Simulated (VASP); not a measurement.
# Na5Ag2S4 (a cell with a defect) in VASP: a series of runs

One crystal, Na5Ag2S4 (a cell with a defect), is run at these levels: PBE; tasks: single point.

Everything below comes from runs of VASP 6.6.1. Logs are shortened: lines on timing, memory, paths and dates and some standing lists are left out, and cuts for length are marked.

### Step 1. Starting point

The cell holds a defect, 11 atoms: a = 6.978 Å, b = 6.240 Å, c = 7.779 Å, α = 67.75°, β = 114.52°, γ = 87.65°.

The cell was built by a generator and needn't be a form met in nature.

### Step 2. Single point, PBE

Input file INCAR:

```
  PREC = Accurate
  ENCUT = 520
  EDIFF = 1E-7
  ISMEAR = -1
  SIGMA = 0.1
  LREAL = F
  LASPH = T
  NELM = 100
  ALGO = Fast
  ISIF = 2
  LWAVE = F
  LCHARG = F
  GGA = PE
  NBANDS = 52
```

Input file KPOINTS:

```
Automatic mesh
0
Gamma
  3 3 3
```

Input file POSCAR:

```
Na5Ag2S4
1.0
    0.1406690000      0.0725650000      6.9757440000
    6.2384440000     -0.0163750000      0.1301440000
    3.0327420000      6.3283190000     -3.3566060000
Ag Na S
2 5 4
Direct
    0.9789534831      0.9885894567      0.9989694566
    0.4978905765      0.9799845419      0.0203843734
    0.7009406847      0.5274526914      0.9683363429
    0.4665632725      0.7941426439      0.4473860945
    0.0293144310      0.2192507739      0.5469006903
    0.5096522272      0.2054327449      0.5493177647
    0.9723691986      0.7714539232      0.4462274400
    0.1132545317      0.1228803623      0.2714979840
    0.8784085084      0.8604678226      0.7529696981
    0.3748013699      0.3911145350      0.7270727091
    0.6545393652      0.6013276388      0.3010690661
```

Potentials or basis: VASP PAW PBE potentials, release 64 (Ag, Na_pv, S).

Command:

```console
$ cat potpaw_PBE.64/Ag/POTCAR potpaw_PBE.64/Na_pv/POTCAR potpaw_PBE.64/S/POTCAR > POTCAR
$ mpirun -np 1 vasp_std > vasp.out
```

OUTCAR:

```text
PREC = Accurate
   ENCUT = 520
   EDIFF = 1E-7
   ISMEAR = -1
   LREAL = F
   LASPH = T
   NELM = 100
   ISIF = 2
   GGA = PE

 ion  position               nearest neighbor table
   1  0.979  0.989  0.999-   9 2.21   8 2.42   2 3.43   2 3.55
   2  0.498  0.980  0.020-  11 2.33  10 2.51   4 3.18   1 3.43   1 3.55
   3  0.701  0.527  0.968-  10 2.69
   4  0.467  0.794  0.447-  11 2.57   8 2.61   2 3.18
   5  0.029  0.219  0.547-   8 2.70  10 2.73   9 2.75
   6  0.510  0.205  0.549-  10 2.52   9 2.71
   7  0.972  0.771  0.446-  11 2.52   8 2.58
   8  0.113  0.123  0.271-   1 2.42   7 2.58   4 2.61   5 2.70
   9  0.878  0.860  0.753-   1 2.21   6 2.71   5 2.75
  10  0.375  0.391  0.727-   2 2.51   6 2.52   3 2.69   5 2.73
  11  0.655  0.601  0.301-   2 2.33   7 2.52   4 2.57

  LATTYP: Found a triclinic cell.
 ALAT       =     8.0087460454
 B/A-ratio  =     0.9890947832
 C/A-ratio  =     1.4572462073
 COS(alpha) =     0.0089972450
 COS(beta)  =     0.6220997965
 COS(gamma) =     0.6931949687

  Lattice vectors:

 A1 = (  -3.1734110000,  -6.4008840000,  -3.6191380000)
 A2 = (   3.0650330000,  -6.4172590000,  -3.4889940000)
 A3 = (  -9.2711860000,  -6.3119440000,   3.2264620000)

Analysis of symmetry for initial positions (statically):
=====================================================================
 Subroutine PRICEL returns:
 Original cell was already a primitive cell.

 Routine SETGRP: Setting up the symmetry group for a
 triclinic supercell.

 Subroutine GETGRP returns: Found  1 space group operations
 (whereof  1 operations were pure point group operations)
 out of a pool of  2 trial point group operations.

The static configuration has the point symmetry C_1 .

Analysis of symmetry for dynamics (positions and initial velocities):
=====================================================================
 Subroutine PRICEL returns:
 Original cell was already a primitive cell.

 Routine SETGRP: Setting up the symmetry group for a
 triclinic supercell.

 Subroutine GETGRP returns: Found  1 space group operations
 (whereof  1 operations were pure point group operations)
 out of a pool of  2 trial point group operations.

The dynamic configuration has the point symmetry C_1 .

 Subroutine INISYM returns: Found  1 space group operations
 (whereof  1 operations are pure point group operations),
 and found     1 'primitive' translations

----------------------------------------------------------------------------------------

                                     Primitive cell

  volume of cell :     277.1809

  direct lattice vectors                    reciprocal lattice vectors
     0.140669000  0.072565000  6.975744000    -0.002773021  0.076970281  0.142609122
     6.238444000 -0.016375000  0.130144000     0.160142006 -0.078027751 -0.002417654
     3.032742000  6.328319000 -3.356606000     0.000446177  0.156935348 -0.001641513

  length of vectors
     6.977539523  6.239822845  7.778942682     0.162078609  0.178156216  0.156944567

  position of ions in fractional coordinates (direct lattice)
     0.978953483  0.988589457  0.998969457
     0.497890576  0.979984542  0.020384373
     0.700940685  0.527452691  0.968336343
     0.466563272  0.794142644  0.447386094
     0.029314431  0.219250774  0.546900690
     0.509652227  0.205432745  0.549317765
     0.972369199  0.771453923  0.446227440
     0.113254532  0.122880362  0.271497984
     0.878408508  0.860467823  0.752969698
     0.374801370  0.391114535  0.727072709
     0.654539365  0.601327639  0.301069066

  ion indices of the primitive-cell ions
   primitive index   ion index
                 1           1
                 2           2
                 3           3
                 4           4
                 5           5
                 6           6
                 7           7
                 8           8
                 9           9
                10          10
                11          11

----------------------------------------------------------------------------------------

 KPOINTS: Automatic mesh

Automatic generation of k-mesh.
 Grid dimensions read from file:
 generate k-points for:    3    3    3

 Generating k-lattice:

  Cartesian coordinates                     Fractional coordinates (reciprocal lattice)
    -0.000924340  0.025656760  0.047536374     0.333333333  0.000000000 -0.000000000
     0.053380669 -0.026009250 -0.000805885    -0.000000000  0.333333333  0.000000000
     0.000148726  0.052311783 -0.000547171     0.000000000 -0.000000000  0.333333333

  Length of vectors
     0.054026203  0.059385405  0.052314856

  Shift w.r.t. Gamma in fractional coordinates (k-lattice)
     0.000000000  0.000000000  0.000000000

 Subroutine IBZKPT returns following result:
 ===========================================

 Found     14 irreducible k-points:

 Following reciprocal coordinates:
            Coordinates               Weight
  0.000000  0.000000  0.000000      1.000000
  0.333333  0.000000  0.000000      2.000000
 -0.000000  0.333333  0.000000      2.000000
  0.333333  0.333333  0.000000      2.000000
 -0.333333  0.333333  0.000000      2.000000
 -0.000000 -0.000000  0.333333      2.000000
  0.333333  0.000000  0.333333      2.000000
 -0.333333 -0.000000  0.333333      2.000000
  0.000000  0.333333  0.333333      2.000000
  0.333333  0.333333  0.333333      2.000000
 -0.333333  0.333333  0.333333      2.000000
  0.000000 -0.333333  0.333333      2.000000
  0.333333 -0.333333  0.333333      2.000000
 -0.333333 -0.333333  0.333333      2.000000
   k-points           NKPTS =     14   k-points in BZ     NKDIM =     14   number of bands    NBANDS=     52
   number of dos      NEDOS =    301   number of ions     NIONS =     11
   total plane-waves  NPLWV = 155520
   dimension x,y,z NGX =    54 NGY =   48 NGZ =   60
   dimension x,y,z NGXF=   108 NGYF=   96 NGZF=  120
   ions per type =               2   5   4
   NGX,Y,Z   is equivalent  to a cutoff of  12.87, 12.79, 12.82 a.u.
   NGXF,Y,Z  is equivalent  to a cutoff of  25.73, 25.58, 25.65 a.u.
 SYSTEM =  unknown system
   PREC   = accura    normal or accurate (medium, high low for compatibility)
   ISTART =      0    job   : 0-new  1-cont  2-samecut
   ICHARG =      2    charge: 1-file 2-atom 10-const
   ISPIN  =      1    spin polarized calculation?
   LNONCOLLINEAR =      F non collinear calculations
   LSORBIT =      F    spin-orbit coupling
   LASPH  =      T    aspherical Exc in radial PAW
   ENCUT  =  520.0 eV  38.22 Ry    6.18 a.u.  12.97 11.60 14.46*2*pi/ulx,y,z
   NELM   =    100;   NELMIN=  2; NELMDL= -5     # of ELM steps
   EDIFF  = 0.1E-06   stopping-criterion for ELM
   LREAL  =      F    real-space projection
   EDIFFG = 0.1E-05   stopping-criterion for IOM
   NSW    =      0    number of steps for IOM
   IBRION =     -1    ionic relax: 0-MD 1-quasi-New 2-CG
   NFREE  =      0    steps in history (QN), initial steepest desc. (CG)
   ISIF   =      2    stress and relaxation
   ISYM   =      2    0-nonsym 1-usesym 2-fastsym
   POTIM  = 0.5000    time-step for ionic-motion
   TEBEG  =    0.0;   TEEND  =   0.0 temperature during run
   PSTRESS=    0.0 pullay stress
   NELECT =      81.0000    total number of electrons
   NUPDOWN=      -1.0000    fix difference up-down
   EMIN   =  10.00;   EMAX   =-10.00  energy-range for DOS
   EFERMI =   0.00;   METHOD = LEGACY
   ISMEAR =    -1;   SIGMA  =   0.10  broadening in eV -4-tet -1-fermi 0-gaus
   EFERMI_NEDOS =   21; number of points for ismear=-14 and -15
   IALGO  =     68    algorithm
   IMIX   =      4    mixing-type and parameters
     AMIX     =   0.40;   BMIX     =  1.00
     AMIX_MAG =   1.60;   BMIX_MAG =  1.00
  volume/ion in A,a.u.               =      25.20       170.05
  Fermi-wavevector in a.u.,A,eV,Ry     =   1.086381  2.052962 16.057911  1.180223
  Thomas-Fermi vector in A             =   2.222516
   LORBIT       =      0    0 simple, 1 ext, 2 COOP (PROOUT), +10 PAW based schemes
   GGA     = PE    functional components
   LHFCALC =     F    Hartree Fock is set to
   AEXX    =    0.0000 exact exchange contribution
   IVDW    =     0    specifies the selected vdW correction
   LEPSILON=     F    determine dielectric tensor
   LRPA    =     F    only Hartree local field effects (RPA)
 non-spin polarized calculation
 RMM-DIIS sequential band-by-band and
  energy-cutoff  :      520.00
  volume of cell :      277.18
 maximum number of plane-waves:      7490
 NGX is ok and might be reduce to    54
   NGX = 25   NGY = 23   NGZ = 29

 number of electron      81.0000006 magnetization

 Free energy of the ion-electron system (eV)
  ---------------------------------------------------
  ext. energy  EPLUGINS =         0.00000000
  ---------------------------------------------------
  free energy    TOTEN  =       -35.30340688 eV

  energy without entropy =      -35.04509163  energy(sigma->0) =      -35.17424925

 E-fermi :   0.6814     XC(G=0):  -7.9787

 val. band max:        0.6526466246   @ k =  -0.0000  -0.0000   0.3333
 cond. band min:       3.1240040272   @ k =   0.0000   0.0000   0.0000
 fundamental gap:      2.4713574026
 Fermi energy:         0.6813798609

 k-point     1 :       0.0000    0.0000    0.0000
  band No.  band energies     occupation
      1     -21.8538      2.00000
      2     -21.8117      2.00000
      3     -21.7800      2.00000
      4     -21.7356      2.00000
      5     -21.7294      2.00000
      6     -21.7126      2.00000
[... 44 lines left out ...]
     51       7.9123      0.00000
     52       8.3526      0.00000
[... 713 lines left out ...]
     51       7.7161      0.00000
     52       8.1388      0.00000

------------------------ aborting loop because EDIFF is reached ----------------------------------------

  FORCE on cell =-STRESS in cart. coord.  units (eV):
  Direction    XX          YY          ZZ          XY          YZ          ZX
  --------------------------------------------------------------------------------------
  -------------------------------------------------------------------------------------
  Total        5.1682790      1.4856041      3.1206015      3.0317575     -0.7979953     -0.7624391
  in kB       29.8739899      8.5871764     18.0378844     17.5243430     -4.6126194     -4.4070954
  external PRESSURE =      18.8330169 kB  Pullay stress =       0.0000000 kB

 VOLUME and BASIS-vectors are now :
 -----------------------------------------------------------------------------
  energy-cutoff  :      520.00
  volume of cell :      277.18
      direct lattice vectors                 reciprocal lattice vectors
     0.140669000  0.072565000  6.975744000    -0.002773021  0.076970281  0.142609122
     6.238444000 -0.016375000  0.130144000     0.160142006 -0.078027751 -0.002417654
     3.032742000  6.328319000 -3.356606000     0.000446177  0.156935348 -0.001641513

 POSITION                                       TOTAL-FORCE (eV/Angst)
 -----------------------------------------------------------------------------------
      9.33458      6.37665      3.60444         1.262759      1.229676      0.062324
      6.24544      0.14908      3.53227         0.647374     -0.742581      0.133184
      6.32580      6.17017      1.70790        -0.049846      0.457073      0.144435
      6.37665      2.85205      1.85628        -0.238903      0.324432     -0.049573
      3.03052      3.45950     -1.60271         0.152622      0.056688     -0.178192
      3.01921      3.50988      1.73810         0.039151     -0.598629      0.392653
      6.30275      2.88180      5.38559         0.068348      0.736694      0.150569
      1.60590      1.72433     -0.10529         0.164322     -0.629831      0.097535
      7.77511      4.81468      3.71211        -1.123549     -1.114221     -0.110780
      4.69769      4.62194      0.22492        -0.062785      0.655001     -0.490463
      4.75649      1.94291      3.63359        -0.859493     -0.374302     -0.151693
 -----------------------------------------------------------------------------------
    total drift:                               -0.000700     -0.000894     -0.000499

  FREE ENERGIE OF THE ION-ELECTRON SYSTEM (eV)
  ---------------------------------------------------
  free  energy   TOTEN  =       -35.3034068760 eV

  energy  without entropy=      -35.0450916334  energy(sigma->0) =      -35.17424925
```

It took 4.3 min on 1 thread of Intel Xeon Platinum 8559C (Emerald Rapids), shared host; peak memory 0.48 GiB.

Results:

| Item | Value |
| --- | --- |
| Free energy | -35.3034 eV |
| Pressure | 1.9 GPa |
| Largest force | 1.764 eV/Å |
| Band gap on the k mesh | none (metal or under the smearing width) |

Forces on the atoms (eV/Å):
```
Ag   1.263  1.230  0.062
Ag   0.647 -0.743  0.133
Na  -0.050  0.457  0.144
Na  -0.239  0.324 -0.050
Na   0.153  0.057 -0.178
Na   0.039 -0.599  0.393
Na   0.068  0.737  0.151
S    0.164 -0.630  0.098
S   -1.124 -1.114 -0.111
S   -0.063  0.655 -0.490
S   -0.859 -0.374 -0.152
```

Stress tensor (GPa, compression positive):
```
 2.99  1.75 -0.44
 1.75  0.86 -0.46
-0.44 -0.46  1.80
```

Levels at points of the mesh, in eV from the Fermi level:
```csv
k point,band 38,band 39,band 40,band 41,band 42,band 43,band 44,band 45
"(0.00, 0.00, 0.00)",-0.46,-0.44,-0.37,-0.22,2.44,3.49,4.07,4.55
```

Caveat: the k mesh is coarse (spacing up to 0.37 Å⁻¹), so the values aren't converged.

(Continued in part 2 of 2.)
